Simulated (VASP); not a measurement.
# LiCl: the relaxed cell at several levels, part 2 of 3

Which functional gives the lattice of LiCl as experiment finds it, and is a dearer one worth its cost? LASPH is on for some levels and off for others; the table marks which. The start is a cell from a database of measured crystal structures.

VASP 6.6.1, plane waves and PAW; the level of theory is named at each step.

So far. Step 2 (Relaxation with LDA): It ends with forces that vanish by symmetry and a pressure of 0.00 GPa. The volume lies -9.1 % from that of the database's start, part of which can be the thermal and zero-point expansion of its experiment. LDA is known to overbind. The conventional cell has a = 4.969 Å. Step 3 (Relaxation with PBE): It ends at 17.01 Å³/atom, +0.8 % from the start, with 0.01 GPa left. The conventional cell has a = 5.144 Å.

The database entry behind the starting cell differs from later determinations by our own check (0.1 to 0.3 % short, probably kX units), so it need not match the best structure at ambient conditions.

**4. Relaxation with r2SCAN**

This step: r2SCAN; plane waves and PAW (Li_sv, Cl) (VASP 6.6.1).

r2SCAN adds the kinetic-energy density, costs more than a GGA and is run with LASPH.

File INCAR:

```
SYSTEM = LiCl
PREC = Accurate
ENCUT = 700
EDIFF = 1E-06
NELM = 100
ISMEAR = -1
SIGMA = 0.05
LREAL = .FALSE.
ALGO = Normal
METAGGA = R2SCAN
LASPH = .TRUE.
NBANDS = 11
LORBIT = 11
LWAVE = .FALSE.
LCHARG = .FALSE.
KPAR = 2
IBRION = 2
NSW = 60
ISIF = 3
EDIFFG = -0.01
```

File POSCAR:

```
LiCl
1.0
    0.0000000000      2.5647700000      2.5647700000
    2.5647700000      0.0000000000      2.5647700000
    2.5647700000      2.5647700000      0.0000000000
Li Cl
1 1
Direct
    0.0000000000      0.0000000000      0.0000000000
    0.5000000000      0.5000000000      0.5000000000
```

File KPOINTS:

```
Automatic mesh
0
Gamma
7 7 7
0 0 0
```

The projector-augmented-wave data sets are Li_sv and Cl (PBE family, release 64).

Launch:

```console
mpirun -np 2 vasp_std
```

Numbers of over 12 decimals in the logs are rounded to 6 here.

The log of the run:

```text
[banner, memory and clock lines left out]
running    2 mpi-ranks, on    1 nodes
[...]
[... a notice as in an earlier step ...]

 LDA part: xc-table for (None), standard interpolation
 POSCAR, INCAR and KPOINTS ok, starting setup
[...]
entering main loop
       N       E                     dE             d eps       ncg     rms          rms(c)
DAV:   1     0.417268178794E+02    0.41727E+02   -0.51264E+03   440   0.107E+03
DAV:   2    -0.117276666496E+02   -0.53454E+02   -0.49206E+02   582   0.167E+02
DAV:   3    -0.145217795939E+02   -0.27941E+01   -0.27884E+01   582   0.420E+01
DAV:   4    -0.145708363739E+02   -0.49057E-01   -0.49003E-01   630   0.563E+00
[...]
DAV:  13    -0.125878491626E+02    0.44618E-05   -0.29152E-07   291   0.384E-03    0.263E-03
DAV:  14    -0.125878531022E+02   -0.39396E-05   -0.40517E-08   268   0.190E-03    0.229E-04
DAV:  15    -0.125878524088E+02    0.69343E-06   -0.80269E-09   256   0.820E-04
   1 F= -.12587852E+02 E0= -.12587852E+02  d E =-.125879E+02
[... from here on, the cycles between the ionic steps are left out ...]
   2 F= -.12589896E+02 E0= -.12589896E+02  d E =-.204361E-02
   3 F= -.12590378E+02 E0= -.12590378E+02  d E =-.252585E-02
   4 F= -.12590671E+02 E0= -.12590671E+02  d E =-.281873E-02
   5 F= -.12590671E+02 E0= -.12590671E+02  d E =-.281893E-02
[...]
reached required accuracy - stopping structural energy minimisation
```

Run time: 59 s. Hardware: 2 MPI ranks of Intel Xeon Platinum 8259CL at 2.50GHz (Skylake/Cascade Lake), shared host; peak memory 0.33 GiB.

From OUTCAR (step 4):

```text
  Total       -0.0006882     -0.0006882     -0.0006882     -0.0000000     -0.0000000     -0.0000000
  in kB       -0.0334985     -0.0334985     -0.0334985     -0.0000000     -0.0000000     -0.0000000
  external PRESSURE =      -0.0334985 kB  Pullay stress =       0.0000000 kB

 POSITION                                       TOTAL-FORCE (eV/Angst)
 -----------------------------------------------------------------------------------
      0.00000      0.00000     -0.00000        -0.000000      0.000000     -0.000000
      2.54368      2.54368      2.54368         0.000000     -0.000000      0.000000
 -----------------------------------------------------------------------------------
    total drift:                               -0.000000     -0.000000      0.000000

  FREE ENERGIE OF THE ION-ELECTRON SYSTEM (eV)
  ---------------------------------------------------
  free  energy   TOTEN  =       -12.5906713412 eV

  energy  without entropy=      -12.5906713412  energy(sigma->0) =      -12.59067134

[... 2 parts as in an earlier step ...]

[... 2 further parts left out ...]
[key lines of the parts left out:]
E-fermi :   1.5269
```

The PAW data sets were made with PBE, which is usual practice but a small mismatch for other functionals.

Relaxation path:

```csv
step,energy less that of the first step (eV),largest force (eV/Å),pressure (GPa),volume (Å³)
1,0.0000,0.0000,-0.86,33.74
2,-0.0020,0.0000,-0.45,33.30
3,-0.0025,0.0000,-0.27,33.13
4,-0.0028,0.0000,0.17,32.78
5,-0.0028,0.0000,0.00,32.92
```

| conventional cell, symmetrised | before | after | change |
| --- | --- | --- | --- |
| a (Å) | 5.130 | 5.087 | -0.8 % |
| b (Å) | 5.130 | 5.087 | -0.8 % |
| c (Å) | 5.130 | 5.087 | -0.8 % |
| volume (Å³/atom) | 16.87 | 16.46 | -2.4 % |

Final coordinates:

```xyz
2
Lattice="0.0000 2.5437 2.5437 2.5437 0.0000 2.5437 2.5437 2.5437 0.0000" Properties=species:S:1:pos:R:3 pbc="T T T"
Li    0.0000    0.0000    0.0000
Cl    2.5437    2.5437    2.5437
```

It ends at 16.46 Å³/atom, -2.4 % from the start, with 0.00 GPa left. The conventional cell has a = 5.087 Å.

**5. Relaxation with PBE + D3(BJ)**

This step: PBE with D3(BJ); plane waves and PAW (Li_sv, Cl) (VASP 6.6.1).

A dispersion term adds the long-range attraction that semilocal functionals lack. D3 with Becke-Johnson damping keeps a finite attraction at short range.

Edit INCAR of step 4 so:

```diff
@@ -9,4 +9,4 @@
 ALGO = Normal
-METAGGA = R2SCAN
-LASPH = .TRUE.
+GGA = PE
+IVDW = 12
 NBANDS = 11
```

POSCAR is that of step 4.

KPOINTS is that of step 4.

Launch:

```console
mpirun -np 2 vasp_std
```

The log of the run:

```text
[... set-up lines as in an earlier step ...]
 entering main loop
       N       E                     dE             d eps       ncg     rms          rms(c)
[... 11 cycles as in an earlier step ...]
   1 F= -.78344871E+01 E0= -.78344871E+01  d E =-.783449E+01
[...]
N       E                     dE             d eps       ncg     rms          rms(c)
DAV:   1    -0.742222218035E+01   -0.38181E-01   -0.81978E-01   446   0.584E+00    0.141E+00
DAV:   2    -0.738411557637E+01    0.38107E-01   -0.85310E-02   537   0.180E+00    0.480E-01
DAV:   3    -0.737932446929E+01    0.47911E-02   -0.18707E-02   488   0.768E-01    0.318E-01
DAV:   4    -0.737917097136E+01    0.15350E-03   -0.48963E-04   757   0.167E-01    0.505E-02
DAV:   5    -0.737916404818E+01    0.69232E-05   -0.89807E-05   539   0.604E-02    0.179E-02
DAV:   6    -0.737916288248E+01    0.11657E-05   -0.22687E-06   470   0.139E-02    0.963E-03
DAV:   7    -0.737916348036E+01   -0.59787E-06   -0.82121E-07   277   0.778E-03
   2 F= -.78436142E+01 E0= -.78436142E+01  d E =-.912708E-02
 trial-energy change:   -0.009127  1 .order   -0.009039   -0.011981   -0.006097
 step:   1.8864(harm=  2.0363)  dis= 0.00000  next Energy=    -7.846378 (dE=-0.119E-01)
[...]
N       E                     dE             d eps       ncg     rms          rms(c)
DAV:   1    -0.740331746817E+01   -0.24155E-01   -0.64405E-01   440   0.523E+00    0.125E+00
DAV:   2    -0.737329874245E+01    0.30019E-01   -0.66477E-02   545   0.160E+00    0.431E-01
DAV:   3    -0.736940994747E+01    0.38888E-02   -0.15104E-02   491   0.689E-01    0.282E-01
DAV:   4    -0.736929436872E+01    0.11558E-03   -0.39369E-04   768   0.150E-01    0.451E-02
DAV:   5    -0.736928862282E+01    0.57459E-05   -0.73928E-05   529   0.548E-02    0.164E-02
DAV:   6    -0.736928766390E+01    0.95893E-06   -0.19468E-06   470   0.129E-02
   3 F= -.78465958E+01 E0= -.78465958E+01  d E =-.121087E-01
[...]
reached required accuracy - stopping structural energy minimisation
```

It took 9.8 s on 2 MPI ranks; peak memory 0.34 GiB; 19 s of CPU time.

Parts of OUTCAR (step 5):

```text
 Edisp (eV)   -0.46445

 Edisp (eV)   -0.47731

  Total      -0.01225    -0.01225    -0.01225    -0.00000     0.00000     0.00000
  in kB      -0.61533    -0.61533    -0.61533    -0.00000     0.00000     0.00000
  external pressure =       -0.62 kB  Pullay stress =        0.00 kB

 POSITION                                       TOTAL-FORCE (eV/Angst)
 -----------------------------------------------------------------------------------
      0.00000      0.00000      0.00000        -0.000000      0.000000     -0.000000
      2.51728      2.51728      2.51728         0.000000     -0.000000      0.000000
 -----------------------------------------------------------------------------------
    total drift:                               -0.000000     -0.000000      0.000000

  FREE ENERGIE OF THE ION-ELECTRON SYSTEM (eV)
  ---------------------------------------------------
  free  energy   TOTEN  =        -7.8465958118 eV

  energy  without entropy=       -7.8465958118  energy(sigma->0) =       -7.84659581

[... 2 parts as in an earlier step ...]

[... 2 further parts left out ...]
[key lines of the parts left out:]
E-fermi :   2.2332
```

Relaxation path:

| step | energy less that of the first step (eV) | largest force (eV/Å) | pressure (GPa) | volume (Å³) |
| --- | --- | --- | --- | --- |
| 1 | 0.0000 | 0.0000 | -1.93 | 33.74 |
| 2 | -0.0091 | 0.0000 | -1.01 | 32.76 |
| 3 | -0.0121 | 0.0000 | -0.06 | 31.90 |

```
conventional cell, symmetrised  before  after  change
                         a (Å)   5.130  5.035  -1.9 %
                         b (Å)   5.130  5.035  -1.9 %
                         c (Å)   5.130  5.035  -1.9 %
              volume (Å³/atom)   16.87  15.95  -5.5 %
```

The relaxed structure:

```cif
data_structure
_symmetry_space_group_name_H-M 'P 1'
_symmetry_Int_Tables_number 1
_cell_length_a 3.5600
_cell_length_b 3.5600
_cell_length_c 3.5600
_cell_angle_alpha 60.000
_cell_angle_beta 60.000
_cell_angle_gamma 60.000
_cell_volume 31.90
loop_
_atom_site_label
_atom_site_type_symbol
_atom_site_fract_x
_atom_site_fract_y
_atom_site_fract_z
_atom_site_occupancy
Li1 Li 0.00000 0.00000 0.00000 1
Cl2 Cl 0.50000 0.50000 0.50000 1
```

It ends at 15.95 Å³/atom, -5.5 % from the start, with -0.06 GPa left. The conventional cell has a = 5.035 Å. Against plain PBE, the dispersion term moves a by -2.1 %.

**6. Relaxation with r2SCAN + rVV10**

This step: r2SCAN with rVV10; plane waves and PAW (Li_sv, Cl) (VASP 6.6.1).

LUSE_VDW switches on a nonlocal correlation term for dispersion.

Edit INCAR of step 5 so:

```diff
@@ -9,4 +9,8 @@
 ALGO = Normal
-GGA = PE
-IVDW = 12
+METAGGA = R2SCAN
+LUSE_VDW = .TRUE.
+IVDW_NL = 2
+BPARAM = 11.95
+CPARAM = 0.0093
+LASPH = .TRUE.
 NBANDS = 11
```

POSCAR is that of step 5.

KPOINTS is that of step 5.

Launch:

```console
mpirun -np 2 vasp_std
```

The log of the run:

```text
[banner, memory and clock lines left out]
running    2 mpi-ranks, on    1 nodes
[...]
|                                                                             |
|               ----> ADVICE to this user running VASP <----                  |
|                                                                             |
|     You have switched on vdW-DFT.                                           |
|     This routine was written and supplied by Jiri Klimes. We recommend      |
|     that you carefully read and cite the following publications:            |
|       J. Klimes, D.R. Bowler, A. Michelides                                 |
|          J. Phys.: Cond Matt. 22 022201 (2010)                              |
|       J. Klimes, D.R. Bowler, A. Michelides                                 |
|          Phys. Rev. B. 83, 195131 (2011)                                    |
|     and references therein.                                                 |
|                                                                             |

[...]
Total rVV10 correction in eV:      0.2730110    10.2462459
Total rVV10 correction in eV:      0.2730110    10.2462459
DAV:  13    -0.123144178841E+02    0.64844E-05   -0.30929E-07   294   0.417E-03    0.255E-03
Total rVV10 correction in eV:      0.2730125    10.2462459
Total rVV10 correction in eV:      0.2730125    10.2462459
DAV:  14    -0.123144226388E+02   -0.47547E-05   -0.34691E-08   259   0.183E-03    0.273E-04
Total rVV10 correction in eV:      0.2730121    10.2462459
Total rVV10 correction in eV:      0.2730121    10.2462459
DAV:  15    -0.123144226728E+02   -0.34025E-07   -0.80144E-09   256   0.799E-04
Total rVV10 correction in eV:      0.2730128    10.2462459
Total rVV10 correction in eV:      0.2730128    10.2462459
Total rVV10 correction in eV:      0.2730130    10.2462459
Total rVV10 correction in eV:      0.2730130    10.2462459
   1 F= -.12314423E+02 E0= -.12314423E+02  d E =-.123144E+02
[... from here on, the cycles between the ionic steps are left out ...]
   2 F= -.12320331E+02 E0= -.12320331E+02  d E =-.590837E-02
   3 F= -.12321614E+02 E0= -.12321614E+02  d E =-.719119E-02
   4 F= -.12321271E+02 E0= -.12321271E+02  d E =-.684804E-02
   5 F= -.12321941E+02 E0= -.12321941E+02  d E =-.751871E-02
[...]
reached required accuracy - stopping structural energy minimisation
```

Elapsed: 4.8 min, on 2 MPI ranks; peak memory 0.59 GiB; 9.5 min of CPU time.

From OUTCAR (step 6):

```text
  Total        0.0023346      0.0023346      0.0023346      0.0000000     -0.0000000      0.0000000
  in kB        0.1153778      0.1153778      0.1153778      0.0000000     -0.0000000      0.0000000
  external PRESSURE =       0.1153778 kB  Pullay stress =       0.0000000 kB

 POSITION                                       TOTAL-FORCE (eV/Angst)
 -----------------------------------------------------------------------------------
      0.00000      0.00000      0.00000        -0.000000     -0.000000      0.000000
      2.53081      2.53081      2.53081         0.000000      0.000000     -0.000000
 -----------------------------------------------------------------------------------
    total drift:                               -0.000000     -0.000000      0.000000

  FREE ENERGIE OF THE ION-ELECTRON SYSTEM (eV)
  ---------------------------------------------------
  free  energy   TOTEN  =       -12.3219413855 eV

  energy  without entropy=      -12.3219413855  energy(sigma->0) =      -12.32194139

[... 2 parts as in an earlier step ...]

[... 2 further parts left out ...]
[key lines of the parts left out:]
E-fermi :   1.7110
```

It ends at 16.21 Å³/atom, -3.9 % from the start, with 0.01 GPa left. The conventional cell has a = 5.062 Å. Against plain r2SCAN, the dispersion term moves a by -0.5 %.

**7. Relaxation with r2SCAN + D4**

This step: r2SCAN with D4; plane waves and PAW (Li_sv, Cl) (VASP 6.6.1).

D4 lets the coefficients depend on atomic charges too.

Edit INCAR of step 6 so:

```diff
@@ -10,6 +10,7 @@
 METAGGA = R2SCAN
-LUSE_VDW = .TRUE.
-IVDW_NL = 2
-BPARAM = 11.95
-CPARAM = 0.0093
+IVDW = 13
+VDW_S6 = 1
+VDW_S8 = 0.6018749
+VDW_A1 = 0.51559235
+VDW_A2 = 5.77342911
 LASPH = .TRUE.
```

POSCAR is that of step 6.

KPOINTS is that of step 6.

Launch:

```console
mpirun -np 2 vasp_std
```

The log of the run:

```text
[... set-up lines as in an earlier step ...]
 entering main loop
       N       E                     dE             d eps       ncg     rms          rms(c)
[... 15 cycles as in an earlier step ...]
   1 F= -.12683457E+02 E0= -.12683457E+02  d E =-.126835E+02
[...]
2 F= -.12687791E+02 E0= -.12687791E+02  d E =-.433386E-02
[...]
3 F= -.12688776E+02 E0= -.12688776E+02  d E =-.531890E-02
[...]
4 F= -.12688793E+02 E0= -.12688793E+02  d E =-.533540E-02
[...]
5 F= -.12689109E+02 E0= -.12689109E+02  d E =-.565185E-02
[...]
reached required accuracy - stopping structural energy minimisation
```

Wall time 63 s (2 MPI ranks); peak memory 0.34 GiB; 2.1 min of CPU time.

OUTCAR, selected parts (step 7):

```text
  Edisp (eV):   -0.09871

  Total       0.00040     0.00040     0.00040     0.00000     0.00000     0.00000
  in kB       0.01974     0.01974     0.01974     0.00000     0.00000     0.00000
  external pressure =        0.02 kB  Pullay stress =        0.00 kB

 POSITION                                       TOTAL-FORCE (eV/Angst)
 -----------------------------------------------------------------------------------
      0.00000      0.00000      0.00000         0.000000     -0.000000      0.000000
      2.53524      2.53524      2.53524        -0.000000      0.000000     -0.000000
 -----------------------------------------------------------------------------------
    total drift:                               -0.000000     -0.000000      0.000000

  FREE ENERGIE OF THE ION-ELECTRON SYSTEM (eV)
  ---------------------------------------------------
  free  energy   TOTEN  =       -12.6891090539 eV

  energy  without entropy=      -12.6891090539  energy(sigma->0) =      -12.68910905

[... 2 parts as in an earlier step ...]

[... 2 further parts left out ...]
[key lines of the parts left out:]
E-fermi :   1.6436
```

It ends at 16.30 Å³/atom, -3.4 % from the start, with 0.00 GPa left. The conventional cell has a = 5.070 Å. Against plain r2SCAN, the dispersion term moves a by -0.3 %.

**8. Relaxation with rev-vdW-DF2**

This step: rev-vdW-DF2; plane waves and PAW (Li_sv, Cl) (VASP 6.6.1).

rev-vdW-DF2 revises the exchange of vdW-DF2 for solids.

Edit INCAR of step 7 so:

```diff
@@ -9,8 +9,8 @@
 ALGO = Normal
-METAGGA = R2SCAN
-IVDW = 13
-VDW_S6 = 1
-VDW_S8 = 0.6018749
-VDW_A1 = 0.51559235
-VDW_A2 = 5.77342911
+GGA = MK
+AGGAC = 0
+LUSE_VDW = .TRUE.
+PARAM1 = 0.1234
+PARAM2 = 0.711357
+ZAB_VDW = -1.8867
 LASPH = .TRUE.
```

POSCAR is that of step 7.

KPOINTS is that of step 7.

Launch:

```console
mpirun -np 2 vasp_std
```

The log of the run:

```text
[banner, memory and clock lines left out]
running    2 mpi-ranks, on    1 nodes
[...]
[... a notice as in an earlier step ...]

 [... a notice as in an earlier step ...]

 LDA part: xc-table for (Slater+PW92), standard interpolation
 POSCAR, INCAR and KPOINTS ok, starting setup
[...]
entering main loop
       N       E                     dE             d eps       ncg     rms          rms(c)
DAV:   1     0.495775904373E+02    0.49578E+02   -0.50081E+03   440   0.104E+03
DAV:   2    -0.262022399850E+01   -0.52198E+02   -0.48024E+02   585   0.162E+02
DAV:   3    -0.532543951148E+01   -0.27052E+01   -0.26996E+01   560   0.403E+01
DAV:   4    -0.537606505925E+01   -0.50626E-01   -0.50575E-01   635   0.569E+00
[...]
DAV:   9    -0.530584396280E+01    0.37911E-04   -0.28270E-04   601   0.139E-01    0.423E-02
DAV:  10    -0.530589158478E+01   -0.47622E-04   -0.57550E-05   499   0.683E-02    0.201E-02
DAV:  11    -0.530589189580E+01   -0.31102E-06   -0.38163E-06   660   0.164E-02
[...]
DAV:   3    -0.530694285717E+01    0.52171E-03   -0.21119E-03   494   0.257E-01    0.102E-01
DAV:   4    -0.530692635203E+01    0.16505E-04   -0.56802E-05   774   0.573E-02    0.164E-02
DAV:   5    -0.530692545195E+01    0.90007E-06   -0.10732E-05   556   0.210E-02    0.676E-03
DAV:   6    -0.530692549312E+01   -0.41170E-07   -0.29434E-07   298   0.522E-03
   2 F= -.53069255E+01 E0= -.53069255E+01  d E =-.103360E-02
 trial-energy change:   -0.001034  1 .order   -0.001033   -0.001397   -0.000669
 step:   1.9189(harm=  1.9189)  dis= 0.00000  next Energy=    -5.307232 (dE=-0.134E-02)
[...]
N       E                     dE             d eps       ncg     rms          rms(c)
DAV:   1    -0.531155117073E+01   -0.46257E-02   -0.79857E-02   446   0.181E+00    0.433E-01
DAV:   2    -0.530771261739E+01    0.38386E-02   -0.89169E-03   545   0.572E-01    0.150E-01
DAV:   3    -0.530726449858E+01    0.44812E-03   -0.18002E-03   491   0.237E-01    0.933E-02
DAV:   4    -0.530725089433E+01    0.13604E-04   -0.48465E-05   782   0.530E-02    0.153E-02
DAV:   5    -0.530725024520E+01    0.64913E-06   -0.90439E-06   550   0.194E-02
   3 F= -.53072502E+01 E0= -.53072502E+01  d E =-.135835E-02
[...]
reached required accuracy - stopping structural energy minimisation
```

Run time: 1.9 min. Hardware: 2 MPI ranks; peak memory 0.73 GiB.

OUTCAR, selected parts (step 8):

```text
  Total        0.0003869      0.0003869      0.0003869      0.0000000      0.0000000      0.0000000
  in kB        0.0187319      0.0187319      0.0187319      0.0000000      0.0000000      0.0000000
  external PRESSURE =       0.0187319 kB  Pullay stress =       0.0000000 kB

 POSITION                                       TOTAL-FORCE (eV/Angst)
 -----------------------------------------------------------------------------------
      0.00000      0.00000      0.00000         0.000000     -0.000000      0.000000
      2.54828      2.54828      2.54828        -0.000000      0.000000     -0.000000
 -----------------------------------------------------------------------------------
    total drift:                               -0.000000     -0.000000      0.000000

  FREE ENERGIE OF THE ION-ELECTRON SYSTEM (eV)
  ---------------------------------------------------
  free  energy   TOTEN  =        -5.3072502452 eV

  energy  without entropy=       -5.3072502452  energy(sigma->0) =       -5.30725025

[... 2 parts as in an earlier step ...]

[... 2 further parts left out ...]
[key lines of the parts left out:]
E-fermi :   1.7533
```

It ends at 16.55 Å³/atom, -1.9 % from the start, with 0.00 GPa left. The conventional cell has a = 5.097 Å.

(Continued in part 3 of 3.)

[Lines on the potential files, build, host, timing and source positions are cut from VASP's logs without a mark.]

[Logs are printed without paths, hosts, clocks, repeated set-up lines and the standing remarks that a program may print on its own settings, such as how far it seeks lower states.]

[Hosts, paths, dates, database ids (printed as entryN), source tags and the programs' standing remarks are cut or masked in the printed files.]

[A measured line is paired with the nearest computed mode of its activity, which favours agreement.]

[In band tables of VASP the shares of atoms and orbitals are scaled to a sum of 1 inside the atoms' spheres.]
